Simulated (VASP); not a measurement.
The cell holds one Bi2Se3 (tetradymite) bilayer, with vacuum along c. Ionisation potential and electron affinity count from the cell's own band edges, surface states included.

Consider the following.

```yaml
crystal:
  lattice:
    - [4.13457, 0.00000, 0.00000]
    - [-2.06728, 3.58064, 0.00000]
    - [0.00000, 0.00000, 32.58066]
  atoms:
    - { symbol: Bi, position: [0.33333, 0.66667, 0.29397] }
    - { symbol: Bi, position: [0.00000, 0.00000, 0.58780] }
    - { symbol: Bi, position: [0.00000, 0.00000, 0.41220] }
    - { symbol: Bi, position: [0.66667, 0.33333, 0.70603] }
    - { symbol: Se, position: [0.00000, 0.00000, 0.24568] }
    - { symbol: Se, position: [0.66667, 0.33333, 0.35316] }
    - { symbol: Se, position: [0.33333, 0.66667, 0.46064] }
    - { symbol: Se, position: [0.66667, 0.33333, 0.53936] }
    - { symbol: Se, position: [0.33333, 0.66667, 0.64684] }
    - { symbol: Se, position: [0.00000, 0.00000, 0.75432] }
```

Calculation: PBE GGA with D3 dispersion (Becke-Johnson damping), VASP's PBE PAW potentials (set 64) (plane waves; VASP). Settings: 400 eV cut-off, 12×12×1 Γ-centred mesh, Gaussian smearing of 0.050 eV, potentials Bi_d Se.

Unless said otherwise, spin-orbit coupling is left out, though it shifts the bands of the heavy elements here.

```
Quantity                                       Result
----------------------------------------  -----------
energy to cut it from the bulk, per area  25.3 meV/Å²
ionisation potential                          5.62 eV
electron affinity                             5.09 eV
band gap (on the k-mesh)                      0.53 eV
```

The cell is a sheet with vacuum, built from Bi2Se3 (tetradymite).
